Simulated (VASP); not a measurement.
Given:

```
CELL_PARAMETERS angstrom
      0.00000     3.06000     3.00000
      3.00000     0.00000     3.00000
      3.00000     3.06000     0.00000
ATOMIC_POSITIONS crystal
  Li 0.25000 0.25000 0.25000
  Li 0.75000 0.75000 0.75000
  Se 0.00000 0.00000 0.00000
```

The numbers are results of PBE GGA, VASP's PBE PAW potentials (set 64) (plane waves; VASP), not measurements. Run with 600 eV cut-off, 6×6×6 Γ-centred mesh, Gaussian smearing of 0.050 eV, potentials Li_sv Se.

Give the stress tensor in GPa (positive for a compressed cell).

```
-0.28   0.00   0.00
 0.00  -1.26   0.00
 0.00   0.00  -0.28
```
The pressure is its mean diagonal, -0.60 GPa.

The compound is Li2Se in the antifluorite structure. This cell was strained or had an atom moved on purpose.
